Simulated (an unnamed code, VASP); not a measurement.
# Cross-check of W2O5F (WO2.55F0.45, cubic ReO3-type perovskite) between VASP and the unnamed code, part 2 of 2

Aim: how closely do two programs agree when they are given the same cell, functional and k mesh? The cell is invented: As first built, before any earlier steps moved the atoms or strained the cell (in the runner's words): 2x2x2 conventional cells of the WO3 type (32 atoms: 20 O, 4 F, 8 W); O/F share their sites, one random draw; start lattice of WO3; atoms moved at random by 0.02 A. It may not be a known or stable phase. Of the first pair: The structure shown is the start of the unnamed-code relaxation below; VASP solves that cell, so the two are compared at the walk's first step.

VASP 6.6.1 and the unnamed code.

So far. Step 3 (VASP: single point, PBE, start cell, pair 1): The run ends at a pressure of 9.62 GPa, with forces up to 2.9 eV/Å.

### Step 5. The unnamed code: relaxation, PBE

This run makes the geometry at which the two programs are then compared. The cell compared in this pair holds 455.31 Å³, against 441.13 Å³ for the pair before.

The structure compared here is the end of the unnamed-code relaxation.

This is the run of step 2 again, met here at its other cell.

### Step 6. VASP: single point, PBE, relaxed cell, pair 2

The same cell, functional, mesh and smearing now go to VASP, with its own data sets.

INCAR reads:

```
SYSTEM = W2O5F
PREC = Accurate
ENCUT = 600
EDIFF = 1E-06
NELM = 120
ISMEAR = 1
SIGMA = 0.15
LREAL = Auto
ALGO = Normal
GGA = PE
NBANDS = 120
LASPH = .TRUE.
LORBIT = 11
LWAVE = .FALSE.
LCHARG = .FALSE.
ISIF = 2
GGA_COMPAT = .FALSE.
KPAR = 4
```

POSCAR reads:

```
W2O5F
1.0
    7.6084020000      0.0009330000      0.0001880000
    0.0009330000      7.7435780000     -0.0022070000
    0.0001880000     -0.0022070000      7.7280890000
O F W
20 4 8
Direct
    0.9988000000      0.9993500000      0.2543600000
    0.9988300000      0.2521700000      0.0023700000
    0.2529800000      0.0041000000      0.0017000000
    0.9990100000      0.9932900000      0.7555600000
    0.9989300000      0.2447000000      0.5054600000
    0.2504800000      0.9971900000      0.5006100000
    0.9975900000      0.4941700000      0.2491600000
    0.9989100000      0.7502600000      0.0055700000
    0.2567800000      0.5036700000      0.9988700000
    0.0001900000      0.4987600000      0.7510000000
    0.9989100000      0.7435600000      0.5029100000
    0.2530900000      0.4968400000      0.4961000000
    0.4989900000      0.0355600000      0.2434700000
    0.7448000000      0.0041300000      0.0014800000
    0.4988200000      0.9740800000      0.7491800000
    0.4987900000      0.2548000000      0.5239900000
    0.7473500000      0.9973000000      0.5008000000
    0.7409800000      0.5039400000      0.9958500000
    0.4990300000      0.7487100000      0.4629500000
    0.7447100000      0.4969300000      0.4990700000
    0.4987800000      0.2519800000      0.9471400000
    0.5012100000      0.4552400000      0.2492700000
    0.4989900000      0.7534700000      0.0436900000
    0.4965700000      0.5538800000      0.7479300000
    0.9988700000      0.0121700000      0.0199100000
    0.9989500000      0.9774300000      0.5202300000
    0.9989000000      0.5114300000      0.9924600000
    0.9988900000      0.4779800000      0.4921400000
    0.4988800000      0.9998300000      0.9847800000
    0.4989400000      0.0181900000      0.4835000000
    0.4988800000      0.5011400000      0.9984900000
    0.4989100000      0.5149800000      0.4972200000
```

KPOINTS reads:

```
Automatic mesh
0
Gamma
3 3 3
0 0 0
```

Potentials, in the order of the species: O, F and W (PBE family, release 64).

On the command line:

```bash
> mpirun -np 4 vasp_std
```

The program printed:

```text
[... set-up lines as in an earlier step ...]
 entering main loop
       N       E                     dE             d eps       ncg     rms          rms(c)
DAV:   1     0.156845101962E+04    0.15685E+04   -0.11163E+05  3376   0.171E+03
DAV:   2    -0.194886893227E+03   -0.17633E+04   -0.17177E+04  4352   0.424E+02
DAV:   3    -0.342200909870E+03   -0.14731E+03   -0.14573E+03  3888   0.124E+02
DAV:   4    -0.345839233783E+03   -0.36383E+01   -0.36031E+01  4288   0.209E+01
[...]
DAV:  17    -0.278393306798E+03    0.33728E-04   -0.15400E-04  4624   0.294E-02    0.250E-02
DAV:  18    -0.278393304877E+03    0.19205E-05   -0.19859E-05  4136   0.153E-02    0.178E-02
DAV:  19    -0.278393304576E+03    0.30139E-06   -0.22573E-06  2320   0.603E-03
   1 F= -.27839330E+03 E0= -.27838957E+03  d E =-.112149E-01
```

Parts of OUTCAR (step 6):

```text
  Total        3.5802990      2.5484856      2.5578971      0.0024508      0.0104796     -0.0048126
  in kB       12.5986113      8.9677927      9.0009106      0.0086241      0.0368762     -0.0169349
  external PRESSURE =      10.1891049 kB  Pullay stress =       0.0000000 kB

 POSITION                                       TOTAL-FORCE (eV/Angst)
 -----------------------------------------------------------------------------------
      7.60025      7.73892      1.96370         0.000165     -0.006866      0.195184
      7.59974      1.95362      0.01795         0.001016      0.130918     -0.009762
      1.92478      0.03198      0.01318        -0.089041     -0.002178      0.004988
      7.60194      7.69088      5.83703        -0.000379      0.011482      0.192191
      7.60058      1.89467      3.90589         0.000611     -0.204661      0.007708
      1.90678      7.72095      3.86660        -0.030229     -0.000649     -0.000076
      7.59057      3.82702      1.92463        -0.001651      0.004704     -0.097013
      7.60081      5.81062      0.04158         0.000418      0.142258      0.004271
      1.95434      3.89824      7.71829        -0.138374      0.000257      0.002894
      0.00205      3.86053      5.80269        -0.000198     -0.003003     -0.110954
      7.60090      5.75764      3.88508         0.000320     -0.202522     -0.013898
      1.92617      3.84646      3.83286        -0.092578     -0.004437      0.002165
      3.79660      0.27529      1.88157         0.000495      0.021933     -0.110184
      5.66674      0.03267      0.01157         0.091084     -0.001833      0.003819
[...]
-----------------------------------------------------------------------------------
    total drift:                                0.005063     -0.002146      0.012549

  FREE ENERGIE OF THE ION-ELECTRON SYSTEM (eV)
  ---------------------------------------------------
  free  energy   TOTEN  =      -278.3933045760 eV

  energy  without entropy=     -278.3820896714  energy(sigma->0) =     -278.38956627

[... 1 part as in an earlier step ...]

[... 2 further parts left out ...]
[key lines of the parts left out:]
E-fermi :   2.2086
```

The run ends at a pressure of 1.02 GPa, with forces up to 0.22 eV/Å.

### Step 7. Differences

What differs besides the data sets and the points named for the pairs above, as far as they apply: the data sets hold 260 valence electrons in the unnamed code (on its default PAW (the set named soft_2) files) and 196 in VASP; the cutoff is 420 eV in the unnamed code and 600 eV in VASP (PREC = Accurate, projectors in real space); the unnamed code's pressure holds a Pulay correction, VASP's none. Total energies have different zeros and are not compared.

Both answers:

```tsv
quantity	unnamed code	VASP	difference
pressure (GPa)	0.01	1.02	-1.01
```

Forces on 7 of the 32 atoms, those with the largest forces and the largest differences (eV/Å; atoms numbered as in POSCAR):

```tsv
atom	unnamed code x, y, z	VASP x, y, z
O1	0.000, 0.001, 0.000	0.000, -0.007, 0.195
O4	0.000, 0.001, 0.000	0.000, 0.011, 0.192
O5	0.000, 0.000, 0.000	0.001, -0.205, 0.008
O11	0.000, 0.000, -0.001	0.000, -0.203, -0.014
O15	0.000, -0.001, -0.002	0.001, -0.031, -0.223
O19	0.000, -0.004, 0.000	0.000, 0.217, -0.028
W26	0.000, -0.001, 0.000	0.000, 0.155, -0.144
```

The forces differ by 80 meV/Å r.m.s., where the r.m.s. force is 0.001 eV/Å in the unnamed code and 0.080 eV/Å in VASP: the atoms lie near their places of rest in the unnamed code, so a percentage would say little (all taken over all components).

### Step 8. What came out

```yaml
r_m_s_force_difference_single_point_pbe_start_cell_pair_1: 3.5 % of the r.m.s. force
r_m_s_force_difference_single_point_pbe_relaxed_cell_pair_2: 80 meV/Å
difference_in_pressure_single_point_pbe_relaxed_cell_pair_2: -1.0 GPa
```

The r.m.s. force difference is 80 meV/Å (single point, PBE, relaxed cell, pair 2), beyond the 12 meV/Å picked in this series as the mark of a large difference. The data sets hold unlike numbers of valence electrons (260 in the unnamed code and 196 in VASP), so part of the differences may come from the potentials. What causes the difference of the single point, PBE, start cell, pair 1 pair stays open here. By the marks of this series, far apart in the single point, PBE, relaxed cell, pair 2 pair: the r.m.s. force difference, 80 meV/Å and the difference in pressure, -1.0 GPa. What causes the difference of the single point, PBE, relaxed cell, pair 2 pair stays open here. How closely two codes agree says nothing of how well the functional describes the real material.

[Lines on the potential files, build, host, timing and source positions are cut from VASP's logs without a mark.]

[Logs are printed without paths, hosts, clocks, repeated set-up lines and the standing remarks that a program may print on its own settings, such as how far it seeks lower states.]

[Hosts, paths, dates, database ids (printed as entryN), source tags and the programs' standing remarks are cut or masked in the printed files.]

[VASP runs that did not converge can be left out without a line of their own.]
